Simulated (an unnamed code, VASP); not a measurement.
**Al (100) in two plane-wave programs**

Aim: how closely do two programs agree when they are given the same cell, functional and k mesh? The cell is taken from a series of runs on this material, whose earlier steps may have relaxed, scaled, displaced or heated it; both programs get it as it stands.

Program: the unnamed code. Level of theory: plane waves, with VASP 6.6.1 beside it; PBE. Results are calculated unless marked as measured.

## 1. The structure

The cell holds 7 atoms: 7 Al. Cell: a = 2.864 Å, b = 2.864 Å, c = 38.150 Å, α = 90.0°, β = 90.0°, γ = 90.0°. Vacuum lies along c.

## 2. The unnamed code: single point, PBE, pair 1

The unnamed code runs on its default PAW (the set named soft_2) files.

A single point takes one fixed geometry, so differences don't come from the geometry; what else differs is listed under the comparison.

input.yaml reads:

```yaml
crystal:
  lattice:
    - [2.8637824638, 0.0, 0.0]
    - [0.0, 2.8637824638, 0.0]
    - [0.0, 0.0, 38.15]
  atoms:
    - { symbol: Al, position: [0.0, 0.0, 0.3407601573] }
    - { symbol: Al, position: [0.5, 0.5, 0.3938401048] }
    - { symbol: Al, position: [0.0, 0.0, 0.4469200524] }
    - { symbol: Al, position: [0.5, 0.5, 0.5] }
    - { symbol: Al, position: [0.0, 0.0, 0.5530799476] }
    - { symbol: Al, position: [0.5, 0.5, 0.6061598952] }
    - { symbol: Al, position: [0.0, 0.0, 0.6592398427] }
kpoints:
  mp_grid: { grid: [14, 14, 1] }
hamiltonian:
  xc: pbe
scf:
  occupations: { method: fermi_dirac, width: 0.1 }
  convergence: { dr2_threshold: 1.0e-09 }
efield:
  axis: 3
  dipole_correction: true
  ramp_position: 0.97
  ramp_width: 0.06
output:
  write_potential: true
  write_density: true
  volumetric_format: npy
```

Command:

```
$ dft run input.yaml --threads 2 --pin off --max-ram 3072MiB --backend cpu --events-out ev --progress --plain --runs-dir out
```

Numbers of over 12 decimals in the logs are rounded to 6 here.

Log:

```text
Engine: dft, x86_64-unknown-linux-gnu
Pseudopotentials: kind: paw
Pseudopotential: Al, paw, valence charge 3, recommended cutoff 420 eV (normal), Al.paw
Functional definition: PBE
  parameter kappa = 0.804
  parameter beta = 0.066725
  exchange = pbe_x(kappa = kappa, mu = beta*pi^2/3)
  correlation = pbe_c(beta = beta)
Crystal: 7 atoms, lattice volume = 312.878 Å³
Basis set: ecut = 420 eV, 6099 PW (Γ)
Bands: 18, of which v1, the nominal top of the filled ones, is band 11 counted from 1 (10 counted from 0)
Symmetry: 8 space group operations
k-points: 36 of 196
Non-local potential: Al, projectors of the file, l = 0: 2, l = 1: 2, l = 2: 1
PAW form: soft (Blöchl's): semilocal exchange-correlation on the pseudo side does not see the compensation charge
PAW one-centre angular grid: Al, 110 points (default); XC on 64 Gauss nodes
Initial density: superposition of atomic densities (neutral atoms: chi_scale 0, normalization atom), corrected by the library's trained network
Initial wavefunctions: pseudopotential atomic-orbital guess
Functional: x = pbe(κ = 0.804, μ = 0.219515), c = pbe(β = 0.066725)
SCF iter   1: F=—  HF=-3761.585008 eV  |F-HF|=—  |Δ(HF+E_count)|=         —  Δρ=1.24e-3  dr2=1.44e-1  ethr=1.77e-3  p=0.000 e·Å  D=4.67e-14 V/Å  ΔV_dip=-0.00 eV  dr2_dipole=1.73e-7  V_vac-E_F(+/−)=4.08/4.08 eV  ⟨swp⟩=9.1  Hψ=4800  notcnv=0
efield: sawtooth ramp at fractional position 0.9700 (set: `efield.ramp_position`, or a place that a band, a saddle search or an elastic batch's reference lends), width 0.0600; the density the first Hamiltonian is built on has a dipole p = 0.000 e·Å; the dipole correction subtracts the counter field D = 4.67e-14 V/Å, which shifts the + side's vacuum level by -0.00 eV against the − side's; the planar-averaged density in the ramp window peaks in size at 1.5e-7 e/Å³
preconditioner: auto → LDOS  [metal: Δε(μ)=0.038 eV  Ē_g=6.646 eV  σ=0.100 eV  W_gap=0.10  n_scr=20 (ndim 8)  ℏωp=9.6 eV  f_vac=0.553  D(μ)=3.42/eV (n_scr^D=16)  β→1.0]
SCF iter   2: F=—  HF=-3761.579642 eV  |F-HF|=—  |Δ(HF+E_count)|=   5.37e-3  Δρ=3.87e-4  dr2=5.97e-4  ethr=6.85e-4  p=0.000 e·Å  D=4.32e-6 V/Å  ΔV_dip=-0.00 eV  dr2_dipole=2.18e-7  V_vac-E_F(+/−)=4.26/4.26 eV  ⟨swp⟩=1.6  Hψ=988  notcnv=0  defer=11
SCF iter   3: F=—  HF=-3761.579855 eV  |F-HF|=—  |Δ(HF+E_count)|=   2.12e-4  Δρ=8.99e-5  dr2=1.86e-4  ethr=2.84e-6  p=0.000 e·Å  D=3.91e-6 V/Å  ΔV_dip=-0.00 eV  dr2_dipole=1.26e-9  V_vac-E_F(+/−)=4.25/4.25 eV  ⟨swp⟩=2.6  Hψ=1241  notcnv=0  defer=11
SCF iter   4: F=—  HF=-3761.579858 eV  |F-HF|=—  |Δ(HF+E_count)|=   3.59e-6  Δρ=2.74e-5  dr2=3.18e-5  ethr=8.88e-7  p=0.000 e·Å  D=1.07e-6 V/Å  ΔV_dip=-0.00 eV  dr2_dipole=1.46e-10  V_vac-E_F(+/−)=4.25/4.25 eV  ⟨swp⟩=1.5  Hψ=748  notcnv=0  defer=11
SCF iter   5: F=—  HF=-3761.579862 eV  |F-HF|=—  |Δ(HF+E_count)|=   4.39e-6  Δρ=5.79e-6  dr2=6.19e-7  ethr=1.51e-7  p=0.000 e·Å  D=5.48e-8 V/Å  ΔV_dip=-0.00 eV  dr2_dipole=2.94e-11  V_vac-E_F(+/−)=4.24/4.24 eV  ⟨swp⟩=1.8  Hψ=714  notcnv=0  defer=11
SCF iter   6: F=—  HF=-3761.579874 eV  |F-HF|=—  |Δ(HF+E_count)|=   1.11e-5  Δρ=1.79e-6  dr2=2.13e-8  ethr=2.95e-9  p=0.000 e·Å  D=1.07e-8 V/Å  ΔV_dip=-0.00 eV  dr2_dipole=2.60e-13  V_vac-E_F(+/−)=4.24/4.24 eV  ⟨swp⟩=2.4  Hψ=1092  notcnv=0  defer=8
SCF iter   7: F=—  HF=-3761.579874 eV  |F-HF|=—  |Δ(HF+E_count)|=   3.23e-8  Δρ=3.14e-7  dr2=1.50e-9  ethr=4.76e-12  p=-0.000 e·Å  D=-2.86e-9 V/Å  ΔV_dip=0.00 eV  dr2_dipole=8.76e-14  V_vac-E_F(+/−)=4.24/4.24 eV  ⟨swp⟩=11.1  Hψ=2977  notcnv=0
SCF iter   8: F=-3761.579874 eV  HF=-3761.579874 eV  |F-HF|=5.73e-11  |Δ(HF+E_count)|=   1.26e-9  Δρ=8.20e-8  dr2=9.44e-11  ethr=4.76e-12  p=-0.000 e·Å  D=-3.75e-9 V/Å  ΔV_dip=0.00 eV  dr2_dipole=3.97e-15  V_vac-E_F(+/−)=4.24/4.24 eV  ⟨swp⟩=2.4  Hψ=1232  notcnv=0
SCF 1 converged in 8 iterations: F = -3761.579874 eV  dr2 = 9.44e-11
  greatest PAW one-centre occupation: 0.477 electrons in one spin orbital (limit 2), on the Al atom at site 0 (counted from 0), in its partial waves of l = 0
WARN: The output density's exchange-correlation potential varies sharply where the density is thin. Do not read a vacuum level from v_tot or v_xc, or from such a field of the output density. On a cell that repeats whose density bears no net charge and no dipole along the vacuum's axis use v_es (v_loc + v_h of the components); under efield.dipole_correction with no amplitude use v_es + v_field, which holds any externa [...]
SCF converged after 8 iterations
Free energy (F): -3761.579874 eV
Harris-Foulkes:  -3761.579874 eV  (|F-HF|=5.73e-11)
Internal energy: -3761.470167 eV  (E = F + TS)
E sigma→0 (E₀):  -3761.525020 eV
Entropy (-TS):   -0.109707 eV (-15.672 meV/atom)
Fermi energy:    0.295291 eV
Dipole field:    D = 0.000000 V/Å  (p = 0.000000 e·Å, saw-weighted, corrected)
Work function:   Φ+ = 4.2446 eV   Φ− = 4.2446 eV
Levels:          The Fermi level and band energies are counted from a zero that moves with the ramp; work functions are not
--- Per-component energies (eV) ---
  E_band       = -82.318550
  E_kinetic    = 153.890541
  E_local      = -12140.068161  (includes V_loc(G=0)·N_el)
  E_nonlocal   = 72.861915
  E_hartree    = 6027.468668
  E_xc         = -275.007860
  E_vxc        = -198.492835  (∫ρ·V_xc dr)
  E_paw        = -3271.122757  (= ΣΔE_a)
  E_vpaw       = -25.446982  (= ΣTr[D̂ρ^β])
  E_aug_tail   = -0.000015  (compensation charges beyond the density's cutoff)
  E_efield     = 0.000000  (sawtooth field / dipole correction)
  E_vefield    = 0.000000  (∫n·V_field dr)
  E_ewald      = 5670.507502
  E_smearing   = -0.109707  (= −TS)
  E_closure    = -0.000000  (closes the sum)
  Σ components = -3761.579874   (vs F -3761.579874, Δ=0.00e0)
--- Band table (eV; the first three rows and the last of 36) ---
  k-point 0: bands = [... 7 lower, -1.9618, 0.6023, 2.5107, 3.8425, 4.4626, 4.5735, 5.1517, 5.2173, ... 3 higher]
  k-point 1: bands = [... 7 lower, -1.8768, 0.6870, 2.5924, 3.9224, 3.9872, 4.4070, 4.5731, 4.6655, ... 3 higher]
  k-point 2: bands = [... 7 lower, -1.6218, 0.9232, 2.0324, 2.3789, 2.9298, 3.1991, 4.2144, 4.2504, ... 3 higher]
  k-point 35: bands = [... 7 lower, -1.1371, -0.7514, -0.6113, -0.2226, -0.2226, -0.0735, 0.3791, 1.0502, ... 3 higher]
```

It took 21 s on 2 threads of AMD EPYC 7R43 (Zen 3), shared host.

The column dr2 measures how far the density is from self-consistency, as an energy; F and HF (Harris–Foulkes) agree once it is small.

## 3. VASP: single point, PBE, pair 1

The same cell, functional, mesh and smearing now go to VASP, with its own data sets.

Lines of VASP's logs that name or quote its potential files are left out.

INCAR reads:

```
SYSTEM = Al
PREC = Accurate
ENCUT = 400
EDIFF = 1E-06
NELM = 120
ISMEAR = -1
SIGMA = 0.1
LREAL = .FALSE.
ALGO = Normal
GGA = PE
NBANDS = 17
LORBIT = 11
LWAVE = .FALSE.
LCHARG = .FALSE.
ISIF = 2
LDIPOL = .TRUE.
IDIPOL = 3
DIPOL = 0.5 0.5 0.5
LVHAR = .TRUE.
LASPH = .TRUE.
GGA_COMPAT = .FALSE.
NELMDL = -8
KPAR = 4
```

POSCAR reads:

```
Al
1.0
    2.8637824638      0.0000000000      0.0000000000
    0.0000000000      2.8637824638      0.0000000000
    0.0000000000      0.0000000000     38.1500000000
Al
7
Direct
    0.0000000000      0.0000000000      0.3407601573
    0.5000000000      0.5000000000      0.3938401048
    0.0000000000      0.0000000000      0.4469200524
    0.5000000000      0.5000000000      0.5000000000
    0.0000000000      0.0000000000      0.5530799476
    0.5000000000      0.5000000000      0.6061598952
    0.0000000000      0.0000000000      0.6592398427
```

KPOINTS reads:

```
Automatic mesh
0
Gamma
14 14 1
0 0 0
```

Potentials, in the order of the species: Al (PBE family, release 64).

Command:

```
$ mpirun -np 4 vasp_std
```

Log:

```text
[banner, memory and clock lines left out]
running    4 mpi-ranks, on    1 nodes
 distrk:  each k-point on    1 cores,    4 groups
 distr:  one band on    1 cores,    1 groups

 POSCAR found type information on POSCAR Al
 POSCAR found :  1 types and       7 ions
 LDA part: xc-table for (Slater+PW92), standard interpolation
 POSCAR, INCAR and KPOINTS ok, starting setup
 FFT: planning ... GRIDC
 FFT: planning ... GRID_SOFT
 FFT: planning ... GRID
 WAVECAR not read
 entering main loop
       N       E                     dE             d eps       ncg     rms          rms(c)
DAV:   1     0.614503884186E+02    0.61450E+02   -0.57123E+03  1224   0.693E+02
DAV:   2    -0.228871911923E+02   -0.84338E+02   -0.79862E+02  1734   0.133E+02
DAV:   3    -0.259789803343E+02   -0.30918E+01   -0.30223E+01  1588   0.279E+01
DAV:   4    -0.261099207076E+02   -0.13094E+00   -0.13068E+00  2168   0.682E+00
DAV:   5    -0.261119494100E+02   -0.20287E-02   -0.20277E-02  2097   0.758E-01
DAV:   6    -0.261120466344E+02   -0.97224E-04   -0.97216E-04  2158   0.139E-01
DAV:   7    -0.261120512144E+02   -0.45800E-05   -0.45795E-05  2049   0.249E-02
DAV:   8    -0.261120515354E+02   -0.32102E-06   -0.32108E-06  1814   0.575E-03    0.367E+00
DAV:   9    -0.262250936297E+02   -0.11304E+00   -0.13896E+01  1591   0.119E+01    0.294E+00
DAV:  10    -0.254086635419E+02    0.81643E+00   -0.81513E+00  1493   0.110E+01    0.170E+00
DAV:  11    -0.252949559777E+02    0.11371E+00   -0.76312E-01  1597   0.338E+00    0.481E-01
DAV:  12    -0.252872810486E+02    0.76749E-02   -0.52875E-02  1578   0.127E+00    0.287E-01
DAV:  13    -0.252857859059E+02    0.14951E-02   -0.46524E-03  1560   0.359E-01    0.209E-01
DAV:  14    -0.252835060607E+02    0.22798E-02   -0.15789E-03  1538   0.187E-01    0.628E-02
[...]
DAV:  20    -0.252837223024E+02   -0.15313E-03   -0.92557E-06  1198   0.988E-03    0.255E-03
DAV:  21    -0.252837507897E+02   -0.28487E-04   -0.14651E-06  1228   0.450E-03    0.219E-03
DAV:  22    -0.252837976264E+02   -0.46837E-04   -0.35091E-06  1118   0.455E-03    0.883E-04
DAV:  23    -0.252838117747E+02   -0.14148E-04   -0.58590E-07  1106   0.225E-03    0.467E-04
DAV:  24    -0.252838260808E+02   -0.14306E-04   -0.77445E-07  1086   0.194E-03    0.333E-04
DAV:  25    -0.252838295209E+02   -0.34400E-05   -0.82338E-08   908   0.932E-04    0.105E-04
DAV:  26    -0.252838307481E+02   -0.12272E-05   -0.23442E-08   896   0.600E-04    0.122E-04
DAV:  27    -0.252838310620E+02   -0.31394E-06   -0.47892E-09   800   0.359E-04
   1 F= -.25283831E+02 E0= -.25229031E+02  d E =-.109600E+00
```

Parts of OUTCAR (step 3):

```text
ion  position               nearest neighbor table
   1  0.000  0.000  0.341-   2 2.86   2 2.86   2 2.86   2 2.86
   2  0.500  0.500  0.394-   1 2.86   1 2.86   1 2.86   1 2.86   3 2.86   3 2.86   3 2.86   3 2.86

  LATTYP: Found a simple tetragonal cell.
 ALAT       =     2.8637824638
 C/A-ratio  =    13.3215425690

 Subroutine GETGRP returns: Found 16 space group operations
 (whereof 16 operations were pure point group operations)

The static configuration has the point symmetry D_4h.

 Found     36 irreducible k-points:

   k-points           NKPTS =     36   k-points in BZ     NKDIM =     36   number of bands    NBANDS=     17

   dimension x,y,z NGX =    20 NGY =   20 NGZ =  250
   dimension x,y,z NGXF=    40 NGYF=   40 NGZF=  500

   ENCUT  =  400.0 eV  29.40 Ry    5.42 a.u.   4.67  4.67 62.21*2*pi/ulx,y,z

   NELECT =      21.0000    total number of electrons

 k-points in reciprocal lattice and weights: Automatic mesh
   0.00000000  0.00000000  0.00000000       0.005
   0.07142857  0.00000000  0.00000000       0.020
   0.14285714  0.00000000  0.00000000       0.020
   0.21428571  0.00000000  0.00000000       0.020
   0.28571429  0.00000000  0.00000000       0.020
   0.35714286  0.00000000  0.00000000       0.020
   0.42857143  0.00000000  0.00000000       0.020
   0.50000000  0.00000000  0.00000000       0.010
   0.07142857  0.07142857  0.00000000       0.020
[...]
0.50000000  0.42857143  0.00000000       0.020
   0.50000000  0.50000000  0.00000000       0.005

 dipolmoment           0.000000      0.000000      0.000000 electrons x Angstroem

 average (electrostatic) potential at core
       1 -80.3484       2 -80.3502       3 -80.3306       4 -80.3086       5 -80.3306
       6 -80.3502       7 -80.3484

 E-fermi :   0.3155

 k-point     1 :       0.0000    0.0000    0.0000
  band No.  band energies     occupation
    ...
      4      -8.1913      2.00000
      5      -6.8065      2.00000
      6      -5.1618      2.00000
      7      -3.2292      2.00000
      8      -1.9463      2.00000
      9       0.6240      0.08740
     10       2.5349      0.00000
     11       3.8684      0.00000
     12       4.4985      0.00000
     13       4.6167      0.00000
    ...

 k-point     2 :       0.0714    0.0000    0.0000
  band No.  band energies     occupation
    ...
      4      -8.1007      2.00000
      5      -6.7166      2.00000
      6      -5.0727      2.00000
      7      -3.1405      2.00000
      8      -1.8611      2.00000
      9       0.7087      0.03842
     10       2.6168      0.00000
     11       3.9488      0.00000
     12       4.0150      0.00000
     13       4.4373      0.00000
    ...

 k-point     3 :       0.1429    0.0000    0.0000
  band No.  band energies     occupation
    ...
      4      -7.8292      2.00000
      5      -6.4473      2.00000
      6      -4.8057      2.00000
      7      -2.8751      2.00000
      8      -1.6058      2.00000
      9       0.9453      0.00367
     10       2.0549      0.00000
     11       2.4040      0.00000
     12       2.9532      0.00000
     13       3.2257      0.00000
    ...

  Total       -1.7717177     -1.7717177     -0.1422420      0.0000000     -0.0000000      0.0000000
  in kB       -9.0725740     -9.0725740     -0.7283897      0.0000000     -0.0000000      0.0000000
  external PRESSURE =      -6.2911792 kB  Pullay stress =       0.0000000 kB

  energy-cutoff  :      400.00
  volume of cell :      312.88
      direct lattice vectors                 reciprocal lattice vectors
     2.863782464  0.000000000  0.000000000     0.349188534  0.000000000  0.000000000
     0.000000000  2.863782464  0.000000000     0.000000000  0.349188534  0.000000000
     0.000000000  0.000000000 38.150000000     0.000000000  0.000000000  0.026212320

 POSITION                                       TOTAL-FORCE (eV/Angst)
 -----------------------------------------------------------------------------------
      0.00000      0.00000     13.00000        -0.000000      0.000000     -0.044929
      1.43189      1.43189     15.02500         0.000000      0.000000      0.036802
      0.00000      0.00000     17.05000         0.000000      0.000000      0.092232
      1.43189      1.43189     19.07500         0.000000      0.000000     -0.000000
      0.00000      0.00000     21.10000        -0.000000      0.000000     -0.092232
      1.43189      1.43189     23.12500         0.000000      0.000000     -0.036802
      0.00000      0.00000     25.15000         0.000000      0.000000      0.044929
 -----------------------------------------------------------------------------------
    total drift:                                0.000000     -0.000000      0.000000

  FREE ENERGIE OF THE ION-ELECTRON SYSTEM (eV)
  ---------------------------------------------------
  free  energy   TOTEN  =       -25.2838310620 eV

  energy  without entropy=      -25.1742312678  energy(sigma->0) =      -25.22903116

 vacuum level on the upper side and lower side of the slab         4.563         4.563

 total charge
# of ion       s       p       d       tot
------------------------------------------
    1        0.468   0.292   0.000   0.761
    2        0.428   0.338   0.000   0.766
    3        0.429   0.338   0.000   0.767
    4        0.429   0.338   0.000   0.767
    5        0.429   0.338   0.000   0.767
    6        0.428   0.338   0.000   0.766
    7        0.468   0.292   0.000   0.761
--------------------------------------------------
tot          3.081   2.272   0.000   5.353

[... 3 further parts left out ...]
```

This run has no spin polarisation. Its electron count is odd, so without a moment it is a metal by construction.

## 4. Comparison

Known differences besides the potentials themselves: the cutoff is 420 eV in the unnamed code and 400 eV in VASP. Total energies have different zeros and are not compared.

Both answers:

| quantity | unnamed code | VASP | difference |
| --- | --- | --- | --- |
| work function, lower of the two faces (eV) | 4.24 | 4.25 | 0.00 |
| work function, higher of the two faces (eV) | 4.24 | 4.25 | 0.00 |

Where the cell holds vacuum, a pressure given here is an average over it and none of the material.

## 5. The unnamed code: single point, PBE, pair 2

With cell and atoms fixed, the geometry can't cause a difference; cores, projectors, grids and the points listed under the comparison can. This pair takes another cell of the material, with 8 atoms against 7 for the pair before.

The cell is taken from a series of runs on this material, whose earlier steps may have relaxed, scaled, displaced or heated it; both programs get it as it stands.

input.yaml, the sections that differ from step 2:

```yaml
crystal:
  lattice:
    - [2.8637824638, 0.0, 0.0]
    - [0.0, 2.8637824638, 0.0]
    - [0.0, 0.0, 32.175]
  atoms:
    - { symbol: Al, position: [0.5, 0.5, 0.2797202797] }
    - { symbol: Al, position: [0.0, 0.0, 0.3426573427] }
    - { symbol: Al, position: [0.5, 0.5, 0.4055944056] }
    - { symbol: Al, position: [0.0, 0.0, 0.4685314685] }
    - { symbol: Al, position: [0.5, 0.5, 0.5314685315] }
    - { symbol: Al, position: [0.0, 0.0, 0.5944055944] }
    - { symbol: Al, position: [0.5, 0.5, 0.6573426573] }
    - { symbol: Al, position: [0.0, 0.0, 0.7202797203] }
# kpoints, hamiltonian, scf, efield, output: as in step 2
```

Command:

```
$ dft run input.yaml --threads 2 --pin off --max-ram 3072MiB --backend cpu --events-out ev --progress --plain --runs-dir out
```

Log:

```text
[...]
Crystal: 8 atoms, lattice volume = 263.875 Å³
Basis set: ecut = 420 eV, 5167 PW (Γ)
Bands: 20, of which v1, the nominal top of the filled ones, is band 12 counted from 1 (11 counted from 0)
Symmetry: 8 space group operations
k-points: 36 of 196
[...]
k-point 0: bands = [... 8 lower, -0.4084, 1.9624, 3.7407, 5.1640, 5.8603, 6.6172, 6.6348, 7.2424, ... 4 higher]
  k-point 1: bands = [... 8 lower, -0.3233, 2.0475, 3.8226, 5.2480, 5.5534, 5.8768, 5.9781, 6.4605, ... 4 higher]
  k-point 2: bands = [... 8 lower, -0.0683, 2.2895, 3.6010, 3.8031, 4.2110, 4.4953, 5.3300, 5.5374, ... 4 higher]
  k-point 35: bands = [... 8 lower, 0.7835, 0.7835, 0.8613, 0.8613, 1.3888, 1.3888, 1.8915, 1.8915, ... 4 higher]
[key lines of the parts left out:]
SCF converged after 8 iterations
Free energy (F): -4299.101782 eV
Fermi energy:    1.881312 eV
Dipole field:    D = -0.000000 V/Å  (p = -0.000000 e·Å, saw-weighted, corrected)
Work function:   Φ+ = 4.2601 eV   Φ− = 4.2601 eV
```

It took 27 s on 2 threads of AMD EPYC 7R43 (Zen 3), shared host.

(Continued in part 2 of 2.)

[Lines on the potential files, build, host, timing and source positions are cut from VASP's logs without a mark.]

[Logs are printed without paths, hosts, clocks, repeated set-up lines and the standing remarks that a program may print on its own settings, such as how far it seeks lower states.]

[Hosts, paths, dates, database ids (printed as entryN), source tags and the programs' standing remarks are cut or masked in the printed files.]

[VASP runs that did not converge can be left out without a line of their own.]
